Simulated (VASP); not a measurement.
Here is the system:

```yaml
crystal:
  lattice:
    - [0.00000, 2.96052, 2.96052]
    - [2.96052, 0.00000, 2.96052]
    - [2.96052, 2.96052, 0.00000]
  atoms:
    - { symbol: Cd, position: [0.00000, 0.00000, 0.00000] }
    - { symbol: S, position: [0.25000, 0.25000, 0.25000] }
```

All values below come from PBE GGA, VASP's PBE PAW potentials (set 64) (plane waves; VASP 6.6.1). Settings: 480 eV cut-off, 8×8×8 Γ-centred mesh, Gaussian smearing of 0.050 eV, potentials Cd S.

Stress in GPa, positive for a compressed cell; the cube axes lie along x, y and z, and the ions stay on their sites.

```
strain         σxx   σyy   σzz
------------  ----  ----  ----
none          0.42  0.42  0.42
εxx = +0.5 %  0.08  0.17  0.17
εyy = -0.5 %  0.66  0.76  0.66
```

Task: Fit C11 and C12 to these rows, and predict the stress for εyy = +4.0 %, εzz = +4.0 %.

Result: Least squares on Δσ_i = −C11 ε_i − C12 (ε_j + ε_k) over all components shown gives C11 = 68 GPa and C12 = 49 GPa, and so σxx, σyy, σzz = -3.50, -4.26, -4.26 GPa. The run gave -2.69, -3.53, -3.53 GPa; the difference holds the non-linear terms and numerical noise.

Left out are shears, moved atoms, failed runs and, from the fit, strains over 2.5 %.

The compound is CdS in the zinc blende structure, a metastable form; wurtzite is the usual one.
